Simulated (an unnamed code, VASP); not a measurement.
# SnIBr (1T-SnBrI 4 layers, AA) in two plane-wave programs

Aim: how closely do two programs agree when they are given the same cell, functional and k mesh? Of the first pair: The structure shown is the start of the unnamed-code relaxation below; VASP solves that cell, so the two are compared at the walk's first step.

Main program and level: unnamed code; plane waves, with VASP 6.6.1 beside it; PBE with D3(BJ).

### Step 1. The structure

The cell holds 12 atoms: 4 I, 4 Sn and 4 Br. Its edges and angles: a = 4.062 Å, b = 4.062 Å, c = 69.449 Å, α = 90.0°, β = 90.0°, γ = 120.0°. Vacuum lies along c.

### Step 2. The unnamed code: relaxation, PBE with D3(BJ)

The unnamed code runs on its default PAW (the set named soft_2) files.

The two programs are compared at the cell with which this relaxation starts, whose forces are those of its first step.

Input file input.yaml:

```yaml
crystal:
  lattice:
    - [4.0621765, 0.0, 0.0]
    - [-2.03108825, 3.5179480437, 0.0]
    - [0.0, 0.0, 69.4494766118]
  atoms:
    - { symbol: I, position: [0.6666666667, 0.3333333333, 0.3614138108] }
    - { symbol: Sn, position: [0.0, 0.0, 0.381547673] }
    - { symbol: Br, position: [0.3333333333, 0.6666666667, 0.3956094487] }
    - { symbol: I, position: [0.6666666667, 0.3333333333, 0.4424060577] }
    - { symbol: Sn, position: [0.0, 0.0, 0.4625399199] }
    - { symbol: Br, position: [0.3333333333, 0.6666666667, 0.4766016955] }
    - { symbol: I, position: [0.6666666667, 0.3333333333, 0.5233983045] }
    - { symbol: Sn, position: [0.0, 0.0, 0.5435321667] }
    - { symbol: Br, position: [0.3333333333, 0.6666666667, 0.5575939423] }
    - { symbol: I, position: [0.6666666667, 0.3333333333, 0.6043905513] }
    - { symbol: Sn, position: [0.0, 0.0, 0.6245244135] }
    - { symbol: Br, position: [0.3333333333, 0.6666666667, 0.6385861892] }
  periodic: [true, true, false]
kpoints:
  mp_grid: { grid: [12, 12, 1] }
hamiltonian:
  xc: pbe
  dispersion: d3bj
scf:
  occupations: { method: fermi_dirac, width: 0.05 }
  convergence: { dr2_threshold: 1.0e-09 }
relax:
  f_tol: 0.004
  max_steps: 90
  cell: {}
output:
  write_potential: true
  write_density: true
  volumetric_format: npy
```

On the command line:

```bash
dft run input.yaml --threads 4 --pin off --max-ram 12288MiB --backend cpu --events-out ev --progress --plain --runs-dir out
```

Numbers of over 12 decimals in the logs are rounded to 6 here.

Output:

```text
Warning: relax.cell: scf.convergence.dr2_threshold = 1e-9 eV is looser than the 1.40263621404e-10 eV advised for a relaxation that steers and ends on the stress (1e-10 eV for each atom of the cell: 12, times the square of relax.cell.stress_2d_tol = 0.05 N/m over 29.2 Å (the atoms' height at the walk's start and 5 Å past either face), 1.709e-2 GPa, over a crystal's default 0.05). What an SCF threshold leaves in a stress goes as its square root, and in the free energy as the threshold itself, and one threshold admits the most on a small cell: [figures from the program's tests cut] Set scf.convergence.dr2_threshold to 1.40263621404e-10 eV or tighter. [rest of the remark cut]
Engine: dft, aarch64-unknown-linux-gnu
Pseudopotentials: kind: paw
Pseudopotential: I, paw, valence charge 17, recommended cutoff 420 eV (normal), I.paw
Pseudopotential: Sn, paw, valence charge 14, recommended cutoff 420 eV (normal), Sn.paw
Pseudopotential: Br, paw, valence charge 7, recommended cutoff 420 eV (normal), Br.paw
Functional definition: PBE
  parameter kappa = 0.804
  parameter beta = 0.066725
  exchange = pbe_x(kappa = kappa, mu = beta*pi^2/3)
  correlation = pbe_c(beta = beta)
Crystal: 12 atoms, lattice volume = 992.470 Å³
Basis set: ecut = 420 eV, 19373 PW (Γ), exchange–correlation on 60×60×960 points (8 copies of the dense FFT grid, shifted against one another)
Bands: 92, of which v1, the nominal top of the filled ones, is band 76 counted from 1 (75 counted from 0)
Symmetry: 6 space group operations
Space group: P3m1 (ITA 156), of the structure as read, at distance tolerance 1.0e-4 Å
k-points: 19 of 144 (time reversal used)
Non-local potential: I, projectors of the file, l = 0: 2, l = 1: 2, l = 2: 2, l = 3: 2
Non-local potential: Sn, projectors of the file, l = 0: 2, l = 1: 2, l = 2: 2, l = 3: 2
Non-local potential: Br, projectors of the file, l = 0: 2, l = 1: 2, l = 2: 2
PAW form: soft (Blöchl's): semilocal exchange-correlation on the pseudo side does not see the compensation charge
PAW one-centre angular grid: I, 590 points (default); XC on 64 Gauss nodes
PAW one-centre angular grid: Sn, 590 points (default); XC on 64 Gauss nodes
PAW one-centre angular grid: Br, 110 points (default); XC on 64 Gauss nodes
Initial density: superposition of atomic densities (neutral atoms: chi_scale 0, normalization atom), corrected by the library's trained network
Initial wavefunctions: pseudopotential atomic-orbital guess
Functional: x = pbe(κ = 0.804, μ = 0.219515), c = pbe(β = 0.066725)
SCF iter   1: F=—  HF=-65277.774585 eV  |F-HF|=—  |Δ(HF+E_count)|=         —  Δρ=2.60e-3  dr2=5.42e0  ethr=1.77e-3  ⟨swp⟩=15.9  Hψ=12108  notcnv=0  defer=62
preconditioner: auto → LDOS  [metal: Δε(μ)=0.036 eV  Ē_g=9.518 eV  σ=0.050 eV  W_gap=0.18  n_scr=158 (ndim 8)  ℏωp=9.4 eV  f_vac=0.672  D(μ)=1.76/eV (n_scr^D=12)  β→1.0]
SCF iter   2: F=—  HF=-65277.789440 eV  |F-HF|=—  |Δ(HF+E_count)|=   1.49e-2  Δρ=3.34e-3  dr2=4.97e-1  ethr=1.77e-3  ⟨swp⟩=4.2  Hψ=2824  notcnv=0  defer=141
SCF iter   3: F=—  HF=-65277.695875 eV  |F-HF|=—  |Δ(HF+E_count)|=   9.36e-2  Δρ=8.98e-4  dr2=1.98e-2  ethr=3.27e-4  ⟨swp⟩=4.1  Hψ=2903  notcnv=0  defer=141
SCF iter   4: F=—  HF=-65277.698536 eV  |F-HF|=—  |Δ(HF+E_count)|=   2.66e-3  Δρ=7.53e-4  dr2=5.77e-2  ethr=1.30e-5  ⟨swp⟩=3.4  Hψ=4130  notcnv=0  defer=141
SCF iter   5: F=—  HF=-65277.692147 eV  |F-HF|=—  |Δ(HF+E_count)|=   6.39e-3  Δρ=2.74e-4  dr2=5.86e-3  ethr=1.30e-5  ⟨swp⟩=2.9  Hψ=3017  notcnv=0  defer=136
SCF iter   6: F=—  HF=-65277.691484 eV  |F-HF|=—  |Δ(HF+E_count)|=   6.63e-4  Δρ=9.66e-5  dr2=4.91e-4  ethr=3.86e-6  ⟨swp⟩=3.1  Hψ=2591  notcnv=0  defer=132
SCF iter   7: F=—  HF=-65277.691475 eV  |F-HF|=—  |Δ(HF+E_count)|=   9.05e-6  Δρ=5.19e-5  dr2=2.42e-4  ethr=3.23e-7  ⟨swp⟩=3.0  Hψ=3113  notcnv=0  defer=132
SCF iter   8: F=—  HF=-65277.691456 eV  |F-HF|=—  |Δ(HF+E_count)|=   1.87e-5  Δρ=2.41e-5  dr2=3.08e-5  ethr=1.59e-7  ⟨swp⟩=2.2  Hψ=1973  notcnv=0  defer=132
SCF iter   9: F=—  HF=-65277.691467 eV  |F-HF|=—  |Δ(HF+E_count)|=   1.09e-5  Δρ=1.49e-5  dr2=9.45e-6  ethr=2.02e-8  ⟨swp⟩=2.7  Hψ=2701  notcnv=0  defer=132
SCF iter  10: F=—  HF=-65277.691578 eV  |F-HF|=—  |Δ(HF+E_count)|=   1.10e-4  Δρ=6.45e-6  dr2=1.43e-6  ethr=6.22e-9  ⟨swp⟩=2.8  Hψ=2475  notcnv=0  defer=132
SCF iter  11: F=—  HF=-65277.691578 eV  |F-HF|=—  |Δ(HF+E_count)|=   2.58e-7  Δρ=2.65e-6  dr2=1.14e-7  ethr=9.43e-10  ⟨swp⟩=3.0  Hψ=2899  notcnv=0  defer=132
[...]
SCF converged after 12 iterations
an eigenvalue changed by more than its tolerance at an iteration that met the thresholds in force, so the SCF went on 2 times, its first undamped step at iteration 11: the last check found none over its tolerance
Free energy (F): -65291.931129 eV
Harris-Foulkes:  -65291.931129 eV  (|F-HF|=1.15e-9)
Internal energy: -65291.931129 eV  (E = F + TS)
E sigma→0 (E₀):  -65291.931129 eV
Entropy (-TS):   -0.000000 eV (-0.000 meV/atom)
Fermi energy:    -4.971287 eV
--- Per-component energies (eV) ---
  E_band       = -3865.702319
  E_kinetic    = 2022.436504
  E_local      = -1092698.599528  (includes V_loc(G=0)·N_el)
  E_nonlocal   = -215.821696
  E_hartree    = 545717.288389
  E_xc         = -3101.598982
  E_vxc        = -1311.365836  (∫ρ·V_xc dr)
  E_paw        = -44774.562849  (= ΣΔE_a)
  E_vpaw       = -3096.919666  (= ΣTr[D̂ρ^β])
  E_aug_tail   = 0.000002  (compensation charges beyond the density's cutoff)
  E_ewald      = 527761.933576
  E_disp       = -3.006544  (pairwise vdW)
  E_smearing   = -0.000000  (= −TS)
  E_closure    = -0.000000  (closes the sum)
  Σ components = -65291.931129   (vs F -65291.931129, Δ=0.00e0)
--- Forces (eV/Å), atoms counted from 1 ---
  atom   1  I     -0.00000000     0.00000000     0.00036065
  atom   2  Sn     0.00000000     0.00000000    -0.00012687
  atom   3  Br     0.00000000    -0.00000000     0.00032404
  atom   4  I      0.00000000     0.00000000    -0.00027724
  atom   5  Sn     0.00000000     0.00000000     0.00033489
  atom   6  Br     0.00000000    -0.00000000    -0.00056050
  atom   7  I      0.00000000     0.00000000    -0.00031451
  atom   8  Sn     0.00000000     0.00000000     0.00073267
  atom   9  Br     0.00000000    -0.00000000     0.00008704
  atom  10  I      0.00000000     0.00000000     0.00028278
  atom  11  Sn     0.00000000     0.00000000    -0.00115532
  atom  12  Br    -0.00000000    -0.00000000     0.00031184
  max |Σ_I F_I| component: 5.28e-7 eV/Å
--- 2D stress c σ (N/m, compression-positive) ---
        0.007784       0.000000      -0.000000
        0.000000       0.007784       0.000000
       -0.000000       0.000000       0.000000
  P = ½ c Tr σ = 0.0078 N/m
--- Band table (eV; the first three rows and the last of 19) ---
  k-point 0: bands = [... 72 lower, -6.6130, -6.6130, -6.2805, -5.8981, -4.3402, -4.0302, -3.7581, -3.4764, ... 12 higher]
  k-point 1: bands = [... 72 lower, -6.6384, -6.4426, -6.1745, -5.8660, -4.1306, -3.8476, -3.5765, -3.2996, ... 12 higher]
  k-point 2: bands = [... 72 lower, -6.6360, -6.3489, -6.0785, -5.8033, -3.8804, -3.5828, -3.3118, -3.1713, ... 12 higher]
  k-point 18: bands = [... 72 lower, -6.7544, -6.4277, -6.1396, -5.8061, -3.1830, -2.7826, -2.7677, -2.4499, ... 12 higher]
  the weakly bound empty levels are not read free of the cell's end (no_gap_told)
--- Relaxed structure (14 steps of the walk, 14 accepted, 1 SCFs on fresh bases) ---
  F+E_penalty+E_count = -65291.93112870 eV   max|allowed force component| = 1.155e-3 eV/Å   (the final SCF, on the basis selected at the relaxed cell)
  cell:  # Å, volume = 1160.4448 Å³
    - [4.392507, 0, 0]
    - [-2.196253, 3.804023, 0]
    - [0, 0, 69.4494766118]
  atoms:
    - { symbol: I, position: [0.666667, 0.333333, 0.330951] }
    - { symbol: Sn, position: [-4.990607730735614e-17, 0, 0.358778] }
    - { symbol: Br, position: [0.333333, 0.666667, 0.382002] }
    - { symbol: I, position: [0.666667, 0.333333, 0.426923] }
    - { symbol: Sn, position: [-1.727737185079177e-17, 0, 0.454657] }
    - { symbol: Br, position: [0.333333, 0.666667, 0.477852] }
    - { symbol: I, position: [0.666667, 0.333333, 0.522644] }
    - { symbol: Sn, position: [1.4998772308716212e-17, 0, 0.550375] }
    - { symbol: Br, position: [0.333333, 0.666667, 0.573573] }
    - { symbol: I, position: [0.666667, 0.333333, 0.618491] }
    - { symbol: Sn, position: [4.769115723966549e-17, 0, 0.646284] }
    - { symbol: Br, position: [0.333333, 0.666667, 0.669615] }
```

Run time: 21 min. Hardware: 4 threads of Arm Neoverse V1, shared host; peak memory 3.3 GiB.

Reading the cycles: dr2 is the Hartree energy of the density residual (eV), the measure of convergence; HF is the Harris–Foulkes estimate of the energy, which meets the free energy F at convergence.

[end of part 1 of 2]

[Lines on the potential files, build, host, timing and source positions are cut from VASP's logs without a mark.]

[Logs are printed without paths, hosts, clocks, repeated set-up lines and the standing remarks that a program may print on its own settings, such as how far it seeks lower states.]

[Hosts, paths, dates, database ids (printed as entryN), source tags and the programs' standing remarks are cut or masked in the printed files.]

[VASP runs that did not converge can be left out without a line of their own.]
